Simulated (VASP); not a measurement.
# GdGe2 (P6/mmm) in VASP: notebook

The runs below take GdGe2 through single point, with PBEsol.

Everything below comes from runs of VASP 6.6.1. Logs are shortened: lines on timing, memory, paths and dates and some standing lists are left out, and cuts for length are marked.

### Step 1. The cell of the first run

It takes space group P6/mmm (No. 191, hexagonal). Conventional cell: a = 4.297 Å, b = 4.297 Å, c = 3.809 Å, α = 90.00°, β = 90.00°, γ = 120.00°. Gd (site symmetry 6/mmm) has 12 Ge at 3.13 Å and 2 Gd at 3.81 Å within 4.1 Å. Ge (site symmetry -6m2) has 3 Ge at 2.48 Å and 6 Gd at 3.13 Å within 3.3 Å.

### Step 2. Single point, PBEsol, collinear spin, ferromagnetic start (20.31 Å³/atom)

INCAR

```
SYSTEM = GdGe2
PREC = Accurate
ENCUT = 520
EDIFF = 1E-6
ISMEAR = 0
SIGMA = 0.05
LREAL = .False.
LASPH = .True.
NELM = 150
ALGO = Normal
ISIF = 2
LWAVE = .False.
LCHARG = .False.
ISPIN = 2
MAGMOM = 7.6 0 0
LORBIT = 11
LMAXMIX = 6
GGA = PS
NBANDS = 34
```

KPOINTS

```
regular mesh
0
Gamma
  10 10 8
  0 0 0
```

POSCAR

```
GdGe2
1.0
    4.2972394295      0.0000000000      0.0000000000
   -2.1486197148      3.7215185121      0.0000000000
    0.0000000000      0.0000000000      3.8090416520
Gd Ge
1 2
Direct
    0.0000000000      0.0000000000      0.0000000000
    0.3333333333      0.6666666667      0.5000000000
    0.6666666667      0.3333333333      0.5000000000
```

Potentials or basis: VASP PAW PBE potentials, release 64 (Gd, Ge_d).

Started as:

```
$ cat potpaw_PBE.64/Gd/POTCAR potpaw_PBE.64/Ge_d/POTCAR > POTCAR
$ mpirun -np 1 vasp_std > vasp.out
```

OUTCAR:

```text
SYSTEM = GdGe2
   PREC = Accurate
   ENCUT = 520
   EDIFF = 1E-6
   ISMEAR = 0
   LREAL = .False.
   LASPH = .True.
   NELM = 150
   ISIF = 2
   ISPIN = 2
   LORBIT = 11
   GGA = PS

 ion  position               nearest neighbor table
   1  0.000  0.000  0.000-   2 3.13   3 3.13   2 3.13   3 3.13   3 3.13   3 3.13   2 3.13   2 3.13
                             3 3.13   3 3.13   2 3.13   2 3.13
   2  0.333  0.667  0.500-   3 2.48   3 2.48   3 2.48   1 3.13   1 3.13   1 3.13   1 3.13   1 3.13
                             1 3.13
   3  0.667  0.333  0.500-   2 2.48   2 2.48   2 2.48   1 3.13   1 3.13   1 3.13   1 3.13   1 3.13
                             1 3.13

  LATTYP: Found a hexagonal cell.
 ALAT       =     4.2972394295
 C/A-ratio  =     0.8863926980

  Lattice vectors:

 A1 = (   4.2972394295,   0.0000000000,   0.0000000000)
 A2 = (  -2.1486197148,   3.7215185121,   0.0000000000)
 A3 = (   0.0000000000,   0.0000000000,   3.8090416520)

Analysis of symmetry for initial positions (statically):
=====================================================================
 Subroutine PRICEL returns:
 Original cell was already a primitive cell.

 Routine SETGRP: Setting up the symmetry group for a
 hexagonal supercell.

 Subroutine GETGRP returns: Found 24 space group operations
 (whereof 24 operations were pure point group operations)
 out of a pool of 24 trial point group operations.

The static configuration has the point symmetry D_6h.

Analysis of symmetry for dynamics (positions and initial velocities):
=====================================================================
 Subroutine PRICEL returns:
 Original cell was already a primitive cell.

 Routine SETGRP: Setting up the symmetry group for a
 hexagonal supercell.

 Subroutine GETGRP returns: Found 24 space group operations
 (whereof 24 operations were pure point group operations)
 out of a pool of 24 trial point group operations.

The dynamic configuration has the point symmetry D_6h.

Analysis of structural, dynamic, and magnetic symmetry:
=====================================================================
 Subroutine PRICEL returns:
 Original cell was already a primitive cell.

 Routine SETGRP: Setting up the symmetry group for a
 hexagonal supercell.

 Subroutine GETGRP returns: Found 24 space group operations
 (whereof 24 operations were pure point group operations)
 out of a pool of 24 trial point group operations.

The overall configuration has the point symmetry D_6h.

 Subroutine INISYM returns: Found 24 space group operations
 (whereof 24 operations are pure point group operations),
 and found     1 'primitive' translations

----------------------------------------------------------------------------------------

                                     Primitive cell

  volume of cell :      60.9152

  direct lattice vectors                    reciprocal lattice vectors
     4.297239430  0.000000000  0.000000000     0.232707536  0.134353759  0.000000000
    -2.148619715  3.721518512  0.000000000     0.000000000  0.268707517  0.000000000
     0.000000000  0.000000000  3.809041652     0.000000000  0.000000000  0.262533228

  length of vectors
     4.297239430  4.297239430  3.809041652     0.268707517  0.268707517  0.262533228

  position of ions in fractional coordinates (direct lattice)
     0.000000000  0.000000000  0.000000000
     0.333333333  0.666666667  0.500000000
     0.666666667  0.333333333  0.500000000

  ion indices of the primitive-cell ions
   primitive index   ion index
                 1           1
                 2           2
                 3           3

----------------------------------------------------------------------------------------

 KPOINTS: regular mesh

Automatic generation of k-mesh.
 Grid dimensions read from file:
 generate k-points for:   10   10    8

 Generating k-lattice:

  Cartesian coordinates                     Fractional coordinates (reciprocal lattice)
     0.023270754  0.013435376  0.000000000     0.100000000 -0.000000000  0.000000000
     0.000000000  0.026870752  0.000000000     0.000000000  0.100000000  0.000000000
     0.000000000  0.000000000  0.032816653     0.000000000  0.000000000  0.125000000

  Length of vectors
     0.026870752  0.026870752  0.032816653

  Shift w.r.t. Gamma in fractional coordinates (k-lattice)
     0.000000000  0.000000000  0.000000000

 Subroutine IBZKPT returns following result:
 ===========================================

 Found     70 irreducible k-points:

 Following reciprocal coordinates:
            Coordinates               Weight
  0.000000  0.000000  0.000000      1.000000
  0.100000  0.000000  0.000000      6.000000
  0.200000  0.000000  0.000000      6.000000
  0.300000  0.000000  0.000000      6.000000
  0.400000  0.000000  0.000000      6.000000
  0.500000  0.000000  0.000000      3.000000
[... 16 lines left out ...]
  0.300000  0.100000  0.125000     24.000000
  0.400000  0.100000  0.125000     24.000000
 [... further k-points ...]
   k-points           NKPTS =     70   k-points in BZ     NKDIM =     70   number of bands    NBANDS=     34
   number of dos      NEDOS =    301   number of ions     NIONS =      3
   total plane-waves  NPLWV =  28672
   dimension x,y,z NGX =    32 NGY =   32 NGZ =   28
   dimension x,y,z NGXF=    64 NGYF=   64 NGZF=   56
   ions per type =               1   2
   NGX,Y,Z   is equivalent  to a cutoff of  12.38, 12.38, 12.22 a.u.
   NGXF,Y,Z  is equivalent  to a cutoff of  24.76, 24.76, 24.44 a.u.
 SYSTEM =  GdGe2
   PREC   = accura    normal or accurate (medium, high low for compatibility)
   ISTART =      0    job   : 0-new  1-cont  2-samecut
   ICHARG =      2    charge: 1-file 2-atom 10-const
   ISPIN  =      2    spin polarized calculation?
   LNONCOLLINEAR =      F non collinear calculations
   LSORBIT =      F    spin-orbit coupling
   LASPH  =      T    aspherical Exc in radial PAW
   ENCUT  =  520.0 eV  38.22 Ry    6.18 a.u.   7.99  7.99  7.08*2*pi/ulx,y,z
   NELM   =    150;   NELMIN=  2; NELMDL= -5     # of ELM steps
   EDIFF  = 0.1E-05   stopping-criterion for ELM
   LREAL  =      F    real-space projection
   EDIFFG = 0.1E-04   stopping-criterion for IOM
   NSW    =      0    number of steps for IOM
   IBRION =     -1    ionic relax: 0-MD 1-quasi-New 2-CG
   NFREE  =      0    steps in history (QN), initial steepest desc. (CG)
   ISIF   =      2    stress and relaxation
   ISYM   =      2    0-nonsym 1-usesym 2-fastsym
   POTIM  = 0.5000    time-step for ionic-motion
   TEBEG  =    0.0;   TEEND  =   0.0 temperature during run
   PSTRESS=    0.0 pullay stress
   NELECT =      46.0000    total number of electrons
   NUPDOWN=      -1.0000    fix difference up-down
   EMIN   =  10.00;   EMAX   =-10.00  energy-range for DOS
   EFERMI =   0.00;   METHOD = LEGACY
   ISMEAR =     0;   SIGMA  =   0.05  broadening in eV -4-tet -1-fermi 0-gaus
   EFERMI_NEDOS =   21; number of points for ismear=-14 and -15
   IALGO  =     38    algorithm
   IMIX   =      4    mixing-type and parameters
     AMIX     =   0.40;   BMIX     =  1.00
     AMIX_MAG =   1.60;   BMIX_MAG =  1.00
  volume/ion in A,a.u.               =      20.31       137.03
  Fermi-wavevector in a.u.,A,eV,Ry     =   1.490799  2.817201 30.238680  2.222480
  Thomas-Fermi vector in A             =   2.603535
   LORBIT       =     11    0 simple, 1 ext, 2 COOP (PROOUT), +10 PAW based schemes
   GGA     = PS    functional components
   LHFCALC =     F    Hartree Fock is set to
   AEXX    =    0.0000 exact exchange contribution
   IVDW    =     0    specifies the selected vdW correction
   LEPSILON=     F    determine dielectric tensor
   LRPA    =     F    only Hartree local field effects (RPA)
 spin polarized calculation
 Gauss-broadening in eV      SIGMA  =   0.05
  energy-cutoff  :      520.00
  volume of cell :       60.92
 maximum number of plane-waves:      1660
 NGX is ok and might be reduce to    32
   NGX = 15   NGY = 15   NGZ = 15

 number of electron      45.9999986 magnetization       6.9041924

 Free energy of the ion-electron system (eV)
  ---------------------------------------------------
  ext. energy  EPLUGINS =         0.00000000
  ---------------------------------------------------
  free energy    TOTEN  =       -23.68574695 eV

  energy without entropy =      -23.68385084  energy(sigma->0) =      -23.68479889

 E-fermi :   6.0627     XC(G=0): -11.5166

 val. band max:        6.0421588074   @ k =   0.5000   0.0000   0.1250
 cond. band min:       6.0701442058   @ k =   0.1000   0.0000   0.5000
 fundamental gap:      0.0279853984
 Fermi energy:         6.0627152965

 spin component 1

 k-point     1 :       0.0000    0.0000    0.0000
  band No.  band energies     occupation
      1     -38.9359      1.00000
      2     -18.5656      1.00000
      3     -18.5656      1.00000
      4     -18.5223      1.00000
      5     -18.4900      1.00000
      6     -18.4900      1.00000
[... 26 lines left out ...]
     33      10.4442      0.00000
     34      10.4442      0.00000
[... 820 lines left out ...]
      4     -18.5293      1.00000
      5     -18.5091      1.00000
      6     -18.4710      1.00000
[... 26 lines left out ...]
     33      12.1469      0.00000
     34      13.3825      0.00000

 [... further k-points ...]

 spin component 2

 k-point     1 :       0.0000    0.0000    0.0000
  band No.  band energies     occupation
      1     -35.8589      1.00000
      2     -18.5702      1.00000
      3     -18.5702      1.00000
      4     -18.5292      1.00000
      5     -18.4952      1.00000
      6     -18.4952      1.00000
[... 26 lines left out ...]
     33      11.1332      0.00000
     34      11.1341      0.00000
[... 820 lines left out ...]
      4     -18.5352      1.00000
      5     -18.5114      1.00000
      6     -18.4724      1.00000
[... 26 lines left out ...]
     33      12.4444      0.00000
     34      13.9188      0.00000

 [... further k-points ...]

------------------------ aborting loop because EDIFF is reached ----------------------------------------

  FORCE on cell =-STRESS in cart. coord.  units (eV):
  Direction    XX          YY          ZZ          XY          YZ          ZX
  --------------------------------------------------------------------------------------
  -------------------------------------------------------------------------------------
  Total        1.1696216      1.1696216      1.1519837     -0.0000000      0.0000000      0.0000000
  in kB       30.7631278     30.7631278     30.2992200     -0.0000000      0.0000000      0.0000000
  external PRESSURE =      30.6084918 kB  Pullay stress =       0.0000000 kB

 VOLUME and BASIS-vectors are now :
 -----------------------------------------------------------------------------
  energy-cutoff  :      520.00
  volume of cell :       60.92
      direct lattice vectors                 reciprocal lattice vectors
     4.297239430  0.000000000  0.000000000     0.232707536  0.134353759  0.000000000
    -2.148619715  3.721518512  0.000000000     0.000000000  0.268707517  0.000000000
     0.000000000  0.000000000  3.809041652     0.000000000  0.000000000  0.262533228

 POSITION                                       TOTAL-FORCE (eV/Angst)
 -----------------------------------------------------------------------------------
      0.00000      0.00000      0.00000        -0.000000      0.000000      0.000000
     -0.00000      2.48101      1.90452         0.000000     -0.000000     -0.000000
      2.14862      1.24051      1.90452        -0.000000      0.000000      0.000000
 -----------------------------------------------------------------------------------
    total drift:                                0.000000      0.000000     -0.000000

  FREE ENERGIE OF THE ION-ELECTRON SYSTEM (eV)
  ---------------------------------------------------
  free  energy   TOTEN  =       -23.6857469482 eV

  energy  without entropy=      -23.6838508366  energy(sigma->0) =      -23.68479889

 total charge

# of ion       s       p       d       f       tot
--------------------------------------------------
    1        2.019   5.580   0.579   7.040  15.218
    2        1.169   1.231  10.044   0.000  12.445
    3        1.169   1.231  10.044   0.000  12.445
--------------------------------------------------
tot          4.358   8.042  20.668   7.040  40.108

 magnetization (x)

# of ion       s       p       d       f       tot
--------------------------------------------------
    1       -0.004  -0.073   0.076   6.745   6.743
    2       -0.002  -0.024   0.001   0.000  -0.025
    3       -0.002  -0.024   0.001   0.000  -0.025
--------------------------------------------------
tot         -0.008  -0.121   0.077   6.745   6.692
```

It took 10 min on 1 thread of Intel Xeon 6975P-C, shared host; peak memory 0.38 GiB.

What came out:

```yaml
Free_energy: -23.6857 eV
Pressure: 3.1 GPa
Net_moment: 6.90 μB per cell
Site_moments: Gd +6.74; Ge -0.03 μB
Valence_electrons_inside_the_program's_atomic_spheres: Gd 15.22; Ge 12.45
```

Caveat: the cell stands under pressure; the PAW data sets were made with another functional, which shifts forces and pressure a little; spin-orbit coupling is left out, which moves the levels of the heavy elements; semilocal functionals describe open f shells poorly, which spoils levels, moments and volumes. The state reached can hang on the start; a lower one may exist.

### Step 3. Single point, PBEsol, collinear spin, ferromagnetic start (20.73 Å³/atom)

This run uses another cell than the first one, of 20.73 Å³/atom.

INCAR

```
SYSTEM = GdGe2
PREC = Accurate
ENCUT = 520
EDIFF = 1E-6
ISMEAR = 0
SIGMA = 0.05
LREAL = .FALSE.
LASPH = .TRUE.
NELM = 150
ALGO = Normal
ISIF = 2
LWAVE = .FALSE.
LCHARG = .FALSE.
ISPIN = 2
MAGMOM = 7.61 0 0
LORBIT = 11
LMAXMIX = 6
GGA = PS
NBANDS = 34
```

KPOINTS

```
Automatic mesh
0
G
  10 10 8
  0 0 0
```

POSCAR

```
GdGe2
1.0
    4.3192478944      0.0000000000      0.0000000000
   -2.1596239472      3.7405784017      0.0000000000
    0.0000000000      0.0000000000      3.8488714654
Gd Ge
1 2
Direct
    0.0000000000      0.0000000000      0.0000000000
    0.3333333333      0.6666666667      0.5000000000
    0.6666666667      0.3333333333      0.5000000000
```

Potentials or basis: VASP PAW PBE potentials, release 64 (Gd, Ge_d).

Started as:

```
$ cat potpaw_PBE.64/Gd/POTCAR potpaw_PBE.64/Ge_d/POTCAR > POTCAR
$ mpirun -np 1 vasp_std > vasp.out
```

OUTCAR:

```text
SYSTEM = GdGe2
   PREC = Accurate
   ENCUT = 520
   EDIFF = 1E-6
   ISMEAR = 0
   LREAL = .FALSE.
   LASPH = .TRUE.
   NELM = 150
   ISIF = 2
   ISPIN = 2
   LORBIT = 11
   GGA = PS

 ion  position               nearest neighbor table
   1  0.000  0.000  0.000-   2 3.15   3 3.15   2 3.15   3 3.15   2 3.15   2 3.15   3 3.15   3 3.15
                             3 3.15   3 3.15   2 3.15   2 3.15
   2  0.333  0.667  0.500-   3 2.49   3 2.49   3 2.49   1 3.15   1 3.15   1 3.15   1 3.15   1 3.15
                             1 3.15
   3  0.667  0.333  0.500-   2 2.49   2 2.49   2 2.49   1 3.15   1 3.15   1 3.15   1 3.15   1 3.15
                             1 3.15

  LATTYP: Found a hexagonal cell.
 ALAT       =     4.3192478944
 C/A-ratio  =     0.8910976076

  Lattice vectors:

 A1 = (   4.3192478944,   0.0000000000,   0.0000000000)
 A2 = (  -2.1596239472,   3.7405784017,   0.0000000000)
[... 1980 lines left out ...]

 [... further k-points ...]

------------------------ aborting loop because EDIFF is reached ----------------------------------------

  FORCE on cell =-STRESS in cart. coord.  units (eV):
  Direction    XX          YY          ZZ          XY          YZ          ZX
  --------------------------------------------------------------------------------------
  -------------------------------------------------------------------------------------
  Total        0.5851543      0.5851543      0.5518792      0.0000000     -0.0000000      0.0000000
  in kB       15.0765042     15.0765042     14.2191723      0.0000000     -0.0000000      0.0000000
  external PRESSURE =      14.7907269 kB  Pullay stress =       0.0000000 kB

 VOLUME and BASIS-vectors are now :
 -----------------------------------------------------------------------------
  energy-cutoff  :      520.00
  volume of cell :       62.18
      direct lattice vectors                 reciprocal lattice vectors
     4.319247894  0.000000000  0.000000000     0.231521789  0.133669167  0.000000000
    -2.159623947  3.740578402  0.000000000     0.000000000  0.267338335  0.000000000
     0.000000000  0.000000000  3.848871465     0.000000000  0.000000000  0.259816419

 POSITION                                       TOTAL-FORCE (eV/Angst)
 -----------------------------------------------------------------------------------
      0.00000      0.00000      0.00000        -0.000000      0.000000      0.000000
     -0.00000      2.49372      1.92444         0.000000     -0.000000      0.000000
      2.15962      1.24686      1.92444        -0.000000      0.000000      0.000000
 -----------------------------------------------------------------------------------
    total drift:                                0.000000      0.000000     -0.000000

  FREE ENERGIE OF THE ION-ELECTRON SYSTEM (eV)
  ---------------------------------------------------
  free  energy   TOTEN  =       -23.7040293771 eV

  energy  without entropy=      -23.7015934565  energy(sigma->0) =      -23.70281142

 total charge

# of ion       s       p       d       f       tot
--------------------------------------------------
    1        2.019   5.579   0.564   7.043  15.204
    2        1.171   1.215  10.040   0.000  12.427
    3        1.171   1.215  10.040   0.000  12.427
--------------------------------------------------
tot          4.361   8.010  20.645   7.043  40.058

 magnetization (x)

# of ion       s       p       d       f       tot
--------------------------------------------------
    1       -0.004  -0.073   0.076   6.746   6.745
    2       -0.001  -0.023   0.001   0.000  -0.023
    3       -0.001  -0.023   0.001   0.000  -0.023
--------------------------------------------------
tot         -0.006  -0.119   0.078   6.746   6.699
```

stdout:

```text
POSCAR found type information on POSCAR GdGe
 POSCAR found :  2 types and       3 ions
 scaLAPACK will be used
 -----------------------------------------------------------------------------
|                                                                             |
|                                                                             |
|     You enforced a specific xc type in the INCAR file but a different       |
|     I HOPE YOU KNOW WHAT YOU ARE DOING!                                     |
|                                                                             |
 -----------------------------------------------------------------------------

 LDA part: xc-table for (Slater+PW92), standard interpolation
 POSCAR, INCAR and KPOINTS ok, starting setup
 FFT: planning ... GRIDC
 FFT: planning ... GRID_SOFT
 FFT: planning ... GRID
 WAVECAR not read
 entering main loop
```

Wall time 20 min (1 thread of Intel Xeon 6975P-C, shared host); peak memory 0.39 GiB.

What came out:

```yaml
Free_energy: -23.7040 eV
Pressure: 1.5 GPa
Net_moment: 6.92 μB per cell
Site_moments: Gd +6.75; Ge -0.02 μB
Valence_electrons_inside_the_program's_atomic_spheres: Gd 15.20; Ge 12.43
```

Stress tensor (GPa, compression positive):
```
1.51 0.00 0.00
0.00 1.51 0.00
0.00 0.00 1.42
```

Caveat: the PAW data sets were made with another functional, which shifts forces and pressure a little; spin-orbit coupling is left out, which moves the levels of the heavy elements; semilocal functionals describe open f shells poorly, which spoils levels, moments and volumes. The state reached can hang on the start; a lower one may exist.
